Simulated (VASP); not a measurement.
# GaIr (P4/mmm) in VASP: a series of runs

The runs below take GaIr through single point, with PBE.

All numbers are computed with VASP 6.6.1; they aren't measurements. Logs are shortened: lines on timing, memory, paths and dates and some standing lists are left out, and cuts for length are marked.

## (1) The cell of the first run

The structure is tetragonal, space group P4/mmm (No. 123). Conventional cell: a = 2.650 Å, b = 2.650 Å, c = 4.997 Å, α = 90.00°, β = 90.00°, γ = 90.00°. Within 3.3 Å of Ga (site symmetry 4/mmm) lie 2 Ir at 2.50 Å and 4 Ga at 2.65 Å. Within 3.3 Å of Ir (site symmetry 4/mmm) lie 2 Ga at 2.50 Å and 4 Ir at 2.65 Å.

The cell was generated, and may not be a known phase.

## (2) Single point, PBE, collinear spin

Contents of INCAR:

```
  PREC = Accurate
  ENCUT = 500
  EDIFF = 1E-6
  ISMEAR = 0
  SIGMA = 0.1
  LREAL = False
  LASPH = True
  NELM = 200
  ALGO = Normal
  ISIF = 2
  LWAVE = False
  LCHARG = True
  ISPIN = 2
  MAGMOM = 0 1
  LORBIT = 11
  LMAXMIX = 4
  GGA = PE
  LELF = True
  LVHAR = True
  NBANDS = 22
  GGA_COMPAT = False
```

Contents of KPOINTS:

```
regular mesh
0
Gamma
  6 6 4
```

Contents of POSCAR:

```
GaIr
1.0
    2.6498441018      0.0000000000      0.0000000000
    0.0000000000      2.6498441018      0.0000000000
    0.0000000000      0.0000000000      4.9973137021
Ga Ir
1 1
Direct
    0.0000000000      0.0000000000      0.5000000000
    0.0000000000      0.0000000000      0.0000000000
```

Potentials or basis: VASP PAW PBE potentials, release 64 (Ga_d, Ir).

Command:

```
$ cat potpaw_PBE.64/Ga_d/POTCAR potpaw_PBE.64/Ir/POTCAR > POTCAR
$ mpirun -np 1 vasp_std > vasp.out
```

OUTCAR:

```text
PREC = Accurate
   ENCUT = 500
   EDIFF = 1E-6
   ISMEAR = 0
   LREAL = False
   LASPH = True
   NELM = 200
   ISIF = 2
   ISPIN = 2
   LORBIT = 11
   GGA = PE

 ion  position               nearest neighbor table
   1  0.000  0.000  0.500-   2 2.50   2 2.50
   2  0.000  0.000  0.000-   1 2.50   1 2.50

  LATTYP: Found a simple tetragonal cell.
 ALAT       =     2.6498441018
 C/A-ratio  =     1.8858897015

  Lattice vectors:

 A1 = (   2.6498441018,   0.0000000000,   0.0000000000)
 A2 = (   0.0000000000,   2.6498441018,   0.0000000000)
 A3 = (   0.0000000000,   0.0000000000,   4.9973137021)

Analysis of symmetry for initial positions (statically):
=====================================================================
 Subroutine PRICEL returns:
 Original cell was already a primitive cell.

 Routine SETGRP: Setting up the symmetry group for a
 simple tetragonal supercell.

 Subroutine GETGRP returns: Found 16 space group operations
 (whereof 16 operations were pure point group operations)
 out of a pool of 16 trial point group operations.

The static configuration has the point symmetry D_4h.

Analysis of symmetry for dynamics (positions and initial velocities):
=====================================================================
 Subroutine PRICEL returns:
 Original cell was already a primitive cell.

 Routine SETGRP: Setting up the symmetry group for a
 simple tetragonal supercell.

 Subroutine GETGRP returns: Found 16 space group operations
 (whereof 16 operations were pure point group operations)
 out of a pool of 16 trial point group operations.

The dynamic configuration has the point symmetry D_4h.

Analysis of structural, dynamic, and magnetic symmetry:
=====================================================================
 Subroutine PRICEL returns:
 Original cell was already a primitive cell.

 Routine SETGRP: Setting up the symmetry group for a
 simple tetragonal supercell.

 Subroutine GETGRP returns: Found 16 space group operations
 (whereof 16 operations were pure point group operations)
 out of a pool of 16 trial point group operations.

The overall configuration has the point symmetry D_4h.

 Subroutine INISYM returns: Found 16 space group operations
 (whereof 16 operations are pure point group operations),
 and found     1 'primitive' translations

----------------------------------------------------------------------------------------

                                     Primitive cell

  volume of cell :      35.0895

  direct lattice vectors                    reciprocal lattice vectors
     2.649844102  0.000000000  0.000000000     0.377380692  0.000000000  0.000000000
     0.000000000  2.649844102  0.000000000     0.000000000  0.377380692  0.000000000
     0.000000000  0.000000000  4.997313702     0.000000000  0.000000000  0.200107510

  length of vectors
     2.649844102  2.649844102  4.997313702     0.377380692  0.377380692  0.200107510

  position of ions in fractional coordinates (direct lattice)
     0.000000000  0.000000000  0.500000000
     0.000000000  0.000000000  0.000000000

  ion indices of the primitive-cell ions
   primitive index   ion index
                 1           1
                 2           2

----------------------------------------------------------------------------------------

 KPOINTS: regular mesh

Automatic generation of k-mesh.
 Grid dimensions read from file:
 generate k-points for:    6    6    4

 Generating k-lattice:

  Cartesian coordinates                     Fractional coordinates (reciprocal lattice)
     0.062896782  0.000000000  0.000000000     0.166666667  0.000000000  0.000000000
     0.000000000  0.062896782  0.000000000     0.000000000  0.166666667  0.000000000
     0.000000000  0.000000000  0.050026877     0.000000000  0.000000000  0.250000000

  Length of vectors
     0.062896782  0.062896782  0.050026877

  Shift w.r.t. Gamma in fractional coordinates (k-lattice)
     0.000000000  0.000000000  0.000000000

 Subroutine IBZKPT returns following result:
 ===========================================

 Found     30 irreducible k-points:

 Following reciprocal coordinates:
            Coordinates               Weight
  0.000000  0.000000  0.000000      1.000000
  0.166667  0.000000  0.000000      4.000000
  0.333333  0.000000  0.000000      4.000000
  0.500000  0.000000  0.000000      2.000000
  0.166667  0.166667  0.000000      4.000000
  0.333333  0.166667  0.000000      8.000000
[... 16 lines left out ...]
  0.333333  0.000000  0.500000      4.000000
  0.500000  0.000000  0.500000      2.000000
 [... further k-points ...]
   k-points           NKPTS =     30   k-points in BZ     NKDIM =     30   number of bands    NBANDS=     22
   number of dos      NEDOS =    301   number of ions     NIONS =      2
   total plane-waves  NPLWV =  14400
   dimension x,y,z NGX =    20 NGY =   20 NGZ =   36
   dimension x,y,z NGXF=    40 NGYF=   40 NGZF=   72
   ions per type =               1   1
   NGX,Y,Z   is equivalent  to a cutoff of  12.55, 12.55, 11.98 a.u.
   NGXF,Y,Z  is equivalent  to a cutoff of  25.10, 25.10, 23.95 a.u.
 SYSTEM =  unknown system
   PREC   = accura    normal or accurate (medium, high low for compatibility)
   ISTART =      0    job   : 0-new  1-cont  2-samecut
   ICHARG =      2    charge: 1-file 2-atom 10-const
   ISPIN  =      2    spin polarized calculation?
   LNONCOLLINEAR =      F non collinear calculations
   LSORBIT =      F    spin-orbit coupling
   LASPH  =      T    aspherical Exc in radial PAW
   ENCUT  =  500.0 eV  36.75 Ry    6.06 a.u.   4.83  4.83  9.11*2*pi/ulx,y,z
   NELM   =    200;   NELMIN=  2; NELMDL= -5     # of ELM steps
   EDIFF  = 0.1E-05   stopping-criterion for ELM
   LREAL  =      F    real-space projection
   EDIFFG = 0.1E-04   stopping-criterion for IOM
   NSW    =      0    number of steps for IOM
   IBRION =     -1    ionic relax: 0-MD 1-quasi-New 2-CG
   NFREE  =      0    steps in history (QN), initial steepest desc. (CG)
   ISIF   =      2    stress and relaxation
   ISYM   =      2    0-nonsym 1-usesym 2-fastsym
   POTIM  = 0.5000    time-step for ionic-motion
   TEBEG  =    0.0;   TEEND  =   0.0 temperature during run
   PSTRESS=    0.0 pullay stress
   NELECT =      22.0000    total number of electrons
   NUPDOWN=      -1.0000    fix difference up-down
   EMIN   =  10.00;   EMAX   =-10.00  energy-range for DOS
   EFERMI =   0.00;   METHOD = LEGACY
   ISMEAR =     0;   SIGMA  =   0.10  broadening in eV -4-tet -1-fermi 0-gaus
   EFERMI_NEDOS =   21; number of points for ismear=-14 and -15
   IALGO  =     38    algorithm
   IMIX   =      4    mixing-type and parameters
     AMIX     =   0.40;   BMIX     =  1.00
     AMIX_MAG =   1.60;   BMIX_MAG =  1.00
  volume/ion in A,a.u.               =      17.54       118.40
  Fermi-wavevector in a.u.,A,eV,Ry     =   1.401167  2.647822 26.711905  1.963270
  Thomas-Fermi vector in A             =   2.524055
   LORBIT       =     11    0 simple, 1 ext, 2 COOP (PROOUT), +10 PAW based schemes
   GGA     = PE    functional components
   LHFCALC =     F    Hartree Fock is set to
   AEXX    =    0.0000 exact exchange contribution
   IVDW    =     0    specifies the selected vdW correction
   LEPSILON=     F    determine dielectric tensor
   LRPA    =     F    only Hartree local field effects (RPA)
 spin polarized calculation
 Gauss-broadening in eV      SIGMA  =   0.10
  energy-cutoff  :      500.00
  volume of cell :       35.09
 maximum number of plane-waves:       916
 NGX is ok and might be reduce to    20
   NGX =  9   NGY =  9   NGZ = 19

 number of electron      21.9999986 magnetization       0.7030676

 Free energy of the ion-electron system (eV)
  ---------------------------------------------------
  ext. energy  EPLUGINS =         0.00000000
  ---------------------------------------------------
  free energy    TOTEN  =       -10.73209879 eV

  energy without entropy =      -10.72417885  energy(sigma->0) =      -10.72813882

 E-fermi :   6.3033     XC(G=0): -11.9258

 val. band max:        6.2893759388   @ k =   0.3333   0.1667   0.5000
 cond. band min:       6.3154516607   @ k =   0.5000   0.0000   0.0000
 fundamental gap:      0.0260757219
 Fermi energy:         6.3032525475

 spin component 1

 k-point     1 :       0.0000    0.0000    0.0000
  band No.  band energies     occupation
      1      -8.9376      1.00000
      2      -8.7465      1.00000
      3      -8.3672      1.00000
      4      -8.3672      1.00000
      5      -8.3396      1.00000
      6      -4.2493      1.00000
[... 14 lines left out ...]
     21      25.2941      0.00000
     22      26.5546      0.00000
[... 552 lines left out ...]
  band No.  band energies     occupation
      1      -8.7723      1.00000
      2      -8.6046      1.00000
      3      -8.5037      1.00000
      4      -8.3624      1.00000
      5      -8.3410      1.00000
      6       0.9120      1.00000
[... 14 lines left out ...]
     21      25.4480      0.00000
     22      25.7183      0.00000

 [... further k-points ...]

 spin component 2

 k-point     1 :       0.0000    0.0000    0.0000
  band No.  band energies     occupation
      1      -8.9272      1.00000
      2      -8.7373      1.00000
      3      -8.3612      1.00000
      4      -8.3612      1.00000
      5      -8.3320      1.00000
      6      -4.1581      1.00000
[... 14 lines left out ...]
     21      25.5195      0.00000
     22      26.6488      0.00000
[... 552 lines left out ...]
  band No.  band energies     occupation
      1      -8.7630      1.00000
      2      -8.5979      1.00000
      3      -8.4950      1.00000
      4      -8.3570      1.00000
      5      -8.3354      1.00000
      6       1.1800      1.00000
[... 14 lines left out ...]
     21      25.5262      0.00000
     22      25.8161      0.00000

 [... further k-points ...]

------------------------ aborting loop because EDIFF is reached ----------------------------------------

  FORCE on cell =-STRESS in cart. coord.  units (eV):
  Direction    XX          YY          ZZ          XY          YZ          ZX
  --------------------------------------------------------------------------------------
  -------------------------------------------------------------------------------------
  Total        0.3050031      0.3050031     -0.2449111      0.0000000      0.0000000      0.0000000
  in kB       13.9263602     13.9263602    -11.1825757      0.0000000      0.0000000      0.0000000
  external PRESSURE =       5.5567149 kB  Pullay stress =       0.0000000 kB

 VOLUME and BASIS-vectors are now :
 -----------------------------------------------------------------------------
  energy-cutoff  :      500.00
  volume of cell :       35.09
      direct lattice vectors                 reciprocal lattice vectors
     2.649844102  0.000000000  0.000000000     0.377380692  0.000000000  0.000000000
     0.000000000  2.649844102  0.000000000     0.000000000  0.377380692  0.000000000
     0.000000000  0.000000000  4.997313702     0.000000000  0.000000000  0.200107510

 POSITION                                       TOTAL-FORCE (eV/Angst)
 -----------------------------------------------------------------------------------
      0.00000      0.00000      2.49866         0.000000      0.000000      0.000000
      0.00000      0.00000      0.00000         0.000000      0.000000      0.000000
 -----------------------------------------------------------------------------------
    total drift:                                0.000000      0.000000      0.000000

  FREE ENERGIE OF THE ION-ELECTRON SYSTEM (eV)
  ---------------------------------------------------
  free  energy   TOTEN  =       -10.7320987945 eV

  energy  without entropy=      -10.7241788499  energy(sigma->0) =      -10.72813882

 total charge

# of ion       s       p       d       tot
------------------------------------------
    1        0.990   0.703   9.983  11.675
    2        0.650   0.473   7.049   8.173
--------------------------------------------------
tot          1.640   1.176  17.032  19.848

 magnetization (x)

# of ion       s       p       d       tot
------------------------------------------
    1        0.005   0.022   0.002   0.029
    2        0.018   0.014   0.605   0.637
--------------------------------------------------
tot          0.024   0.036   0.607   0.666
```

It took 43 s on 1 thread of Intel Xeon (Emerald Rapids), shared host; peak memory 0.17 GiB.

Results:

```yaml
Free_energy: -10.7321 eV
Pressure: 0.6 GPa
Net_moment: 0.70 μB per cell
Site_moments: Ga +0.03; Ir +0.64 μB
Valence_electrons_inside_the_program's_atomic_spheres: Ga 11.68; Ir 8.17
```

Stress tensor (GPa, compression positive):
```
 1.39  0.00  0.00
 0.00  1.39  0.00
 0.00  0.00 -1.12
```

Levels at points of the mesh, in eV from the Fermi level:
Spin up:
```
           k point  band 9  band 10  band 11  band 12  band 13  band 14
(0.00, 0.00, 0.00)   -2.62    -0.35    -0.35     0.35     1.13    10.40
(0.50, 0.00, 0.00)   -3.62    -1.11     0.01     1.42     1.73     3.09
(0.50, 0.50, 0.00)   -3.13     0.15     0.15     2.98     4.47     5.43
(0.00, 0.00, 0.50)   -4.62    -0.46    -0.46     1.13     6.13     8.73
(0.50, 0.00, 0.50)   -3.61    -1.11    -0.62    -0.06     0.62     4.72
(0.50, 0.50, 0.50)   -2.50     0.54     2.07     2.07     2.98     5.31
```
Spin down:
```tsv
k point	band 7	band 8	band 9	band 10	band 11	band 12	band 13	band 14	band 15	band 16
(0.00, 0.00, 0.00)	-5.74	-4.63	-2.54	0.21	0.21	0.59	1.64	10.49	10.49	13.58
(0.50, 0.00, 0.00)	-4.17	-3.66	-3.54	-0.64	0.58	1.51	1.96	3.20	7.14	9.60
(0.50, 0.50, 0.00)	-3.08	-2.66	-2.66	0.22	0.22	3.30	4.64	5.51	6.19	8.34
(0.00, 0.00, 0.50)	-7.29	-4.63	-4.41	0.09	0.09	1.64	6.27	8.89	11.63	11.63
(0.50, 0.00, 0.50)	-4.63	-4.56	-3.38	-0.64	-0.33	0.50	0.72	5.00	11.14	11.78
(0.50, 0.50, 0.50)	-3.33	-3.33	-2.26	0.59	2.25	2.25	3.30	5.39	5.67	5.67
```

Caveat: the k points lie up to 0.40 Å⁻¹ apart; spin-orbit coupling is left out, which moves the levels of the heavy elements.

## (3) Single point, PBE

This run uses another cell than the first one, of 29.67 Å³/atom.

Contents of INCAR:

```
PREC = Accurate ; ENCUT = 500
EDIFF = 1E-6 ; ISMEAR = 0
SIGMA = 0.1 ; LREAL = False
LASPH = True ; NELM = 120
ALGO = Normal ; ISIF = 2
LWAVE = False ; LCHARG = False
GGA = PE ; NBANDS = 18
GGA_COMPAT = False
```

Contents of KPOINTS:

```
Automatic mesh
0
Gamma
  6 6 4
```

Contents of POSCAR:

```
GaIr
1.0
    2.9687043500      0.0000000000      0.0000000000
    0.0000000000      2.9687043500      0.0000000000
    0.0000000000      0.0000000000      6.7336498100
Ga Ir
1 1
Direct
    0.0000000000      0.0000000000      0.5000000000
    0.0000000000      0.0000000000      0.0000000000
```

Potentials or basis: VASP PAW PBE potentials, release 64 (Ga_d, Ir).

Command:

```
$ cat potpaw_PBE.64/Ga_d/POTCAR potpaw_PBE.64/Ir/POTCAR > POTCAR
$ mpirun -np 1 vasp_std > vasp.out
```

It took 25 s on 1 thread of Intel Xeon 8481C, shared host; peak memory 0.19 GiB.

The run converged. Its results:

* Free energy: -8.3251 eV
* Pressure: -17.8 GPa
* Band gap on the k mesh: zero (bands 11 and 12 overlap by 1.20 eV)

Stress tensor (GPa, compression positive):
```
-19.83   0.00   0.00
  0.00 -19.83   0.00
  0.00   0.00 -13.60
```

Levels at points of the mesh, in eV from the Fermi level:
| k point | band 9 | band 10 | band 11 | band 12 | band 13 | band 14 |
| --- | --- | --- | --- | --- | --- | --- |
| (0.00, 0.00, 0.00) | -1.21 | -0.89 | 0.14 | 0.14 | 0.71 | 7.08 |
| (0.50, 0.00, 0.00) | -1.88 | -0.52 | -0.18 | 0.33 | 1.80 | 2.21 |
| (0.50, 0.50, 0.00) | -1.41 | 0.67 | 0.75 | 0.75 | 1.72 | 4.63 |
| (0.00, 0.00, 0.50) | -2.18 | 0.14 | 0.14 | 0.71 | 2.91 | 2.96 |
| (0.50, 0.00, 0.50) | -1.22 | -1.04 | -0.52 | 0.33 | 1.57 | 2.83 |
| (0.50, 0.50, 0.50) | -0.98 | -0.51 | 1.02 | 1.02 | 1.72 | 5.24 |

Caveat: the stress differs along the axes, from -20 to -14 GPa; spin-orbit coupling is left out, which moves the levels of the heavy elements.

The gap in the log of VASP goes by the Fermi energy; the results here count the filled bands.